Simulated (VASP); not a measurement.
# SiNH₂F: constrained RPA: how the levels kept from screening move one pair's Coulomb integrals

SiNH₂F, molecule in box, 5 atoms in the cell. PBE, constrained RPA for the effective Coulomb interaction; PAW potentials N_GW, Si_GW, F_GW, H_GW (PBE set).

Room added around the molecule (Å): 8; Target states: HOMO and LUMO; Empty bands asked for: 328; Cutoff of the response function (eV): 80.

## Input

INCAR.step1:
```
SYSTEM = SiH2NF
  ENCUT = 490
  PREC = Accurate
  ISMEAR = -1
  SIGMA = 0.02
  LASPH = .True.
  EDIFF = 1E-7
  GGA = PE
  ALGO = Normal
  NELM = 150
  LWAVE = .True.
  LCHARG = .False.
```

INCAR.step2, as INCAR.step1 but for:
```
- NELM = 150
+ NELM = 40
+ NELMIN = 12
+ NBANDS = 337
+ LOPTICS = .True.
```

INCAR.step3:
```
SYSTEM = SiH2NF
  ENCUT = 490
  PREC = Accurate
  ISMEAR = -1
  SIGMA = 0.02
  LASPH = .True.
  GGA = PE
  ALGO = CRPA
  NBANDS = 340
  ENCUTGW = 80
  PRECFOCK = Fast
  LOCALIZED_BASIS = BLOCH
  LWAVE = .False.
  LCHARG = .False.
  NTARGET_STATES = 9 10
```

INCAR.step4, as INCAR.step3 but for:
```
+ NCRPA_BANDS = 9 10
```

INCAR.step5 to INCAR.step6 change the same tag again: NCRPA_BANDS = 8 9 10 11, 7 8 9 10 11 12.

KPOINTS:
```
k-points
0
Gamma
  1 1 1
```

POSCAR:
```
SiH2NF
1.0
   10.8800000000      0.0000000000      0.0000000000
    0.0000000000     10.2400000000      0.0000000000
    0.0000000000      0.0000000000      9.8000000000
N Si F H
1 1 1 2
Direct
    0.4498023800      0.5246191400      0.4557296000
    0.5010340000      0.3904687500      0.5410561200
    0.6324034900      0.4475781300      0.5917091800
    0.4963740800      0.6095312500      0.4465663300
    0.3675965100      0.5264746100      0.4082908200
```

Commands (each step's output is kept before the next begins):
```
cat potpaw_PBE.64/N_GW/POTCAR potpaw_PBE.64/Si_GW/POTCAR potpaw_PBE.64/F_GW/POTCAR potpaw_PBE.64/H_GW/POTCAR > POTCAR
cp INCAR.step1 INCAR
mpirun -np 4 vasp_std > vasp.out
cp INCAR.step2 INCAR
mpirun -np 4 vasp_std > vasp.out
cp INCAR.step3 INCAR
mpirun -np 4 vasp_std > vasp.out
rm WFULL*.tmp
cp INCAR.step4 INCAR
mpirun -np 4 vasp_std > vasp.out
rm WFULL*.tmp
cp INCAR.step5 INCAR
mpirun -np 4 vasp_std > vasp.out
rm WFULL*.tmp
cp INCAR.step6 INCAR
mpirun -np 4 vasp_std > vasp.out
```

## Result

- Smallest screened Coulomb mean in the table (eV): 7.44
- Largest (eV): 7.75

The same integrals with different levels kept from screening:

| Transitions left out of the screening | Number of target states | Screened Coulomb mean (eV) | Screened exchange between states (eV) | Bare exchange between states (eV) |
|---|---|---|---|---|
| nothing | 2 | 7.44 | 0.50 | 1.41 |
| HOMO and LUMO (bands 9 to 10) | 2 | 7.46 | 0.91 | 1.41 |
| HOMO-1 to LUMO+1 (bands 8 to 11) | 2 | 7.71 | 0.91 | 1.41 |
| HOMO-2 to LUMO+2 (bands 7 to 12) | 2 | 7.75 | 0.93 | 1.41 |

Target levels:

| Band | Energy (eV) | Occupation |
|---|---|---|
| 9 | -5.79 | 1.00 |
| 10 | -1.73 | 0.00 |

VASP 6.6.1 took 131 s on 4 cores (Intel Xeon Platinum 8488C (Sapphire Rapids)), a shared host.
